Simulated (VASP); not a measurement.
# EuPPt (space group P-6m2): computed properties

All values below come from PBEsol GGA, VASP's PBE PAW potentials (set 64) (plane waves; VASP 6.6.1).

```yaml
space_group: P-6m2 (187)
cell: a = 4.044 Å, b = 4.044 Å, c = 4.219 Å, α = 90.00°, β = 90.00°, γ = 120.00°
volume_per_atom: 19.92 Å³/atom
band gap (over mesh and band path): none (metal, semimetal or under 0.01 eV)
cell_moment: 0.00 μB
hill_bulk_modulus: 107 GPa
hill_shear_modulus: 534 kbar
Poisson's ratio: 0.286
band_gap_with_spin_orbit_coupling: none (metallic)
density: 10.50 g/cm³
optical Γ-point spectrum: 96.2 (×2), 96.4, 167, 336 (×2) cm⁻¹
C11: 244 GPa
C12: 119 GPa
C13: 50.8 GPa
C33: 123 GPa
C44: 42.2 GPa
C66: 62.5 GPa
```

```xyz
3
Lattice="4.0444 0.0000 0.0000 -2.0222 3.5026 0.0000 0.0000 0.0000 4.2185" Properties=species:S:1:pos:R:3 pbc="T T T"
Eu     2.0222     1.1675     0.0000
P      0.0000     2.3350     2.1093
Pt     0.0000     0.0000     2.1093
```

The 4f electrons are frozen in the core of the lanthanide potential, which holds Eu divalent (Eu²⁺), so other or mixed valences aren't tried, and 4f levels, which can set the real gap, and their magnetism are missing. Finite-difference elastic constants of metals are sensitive to mesh and smearing; shear constants can be off by tens of GPa. Unless said otherwise, spin-orbit coupling is left out, though it shifts the bands of the heavy elements here.

The structure comes from a computed database's EuPPt entry (P-6m2); how it stands against other phases isn't given here. It was relaxed first. Symmetry was kept, so distortions that lower it aren't found.
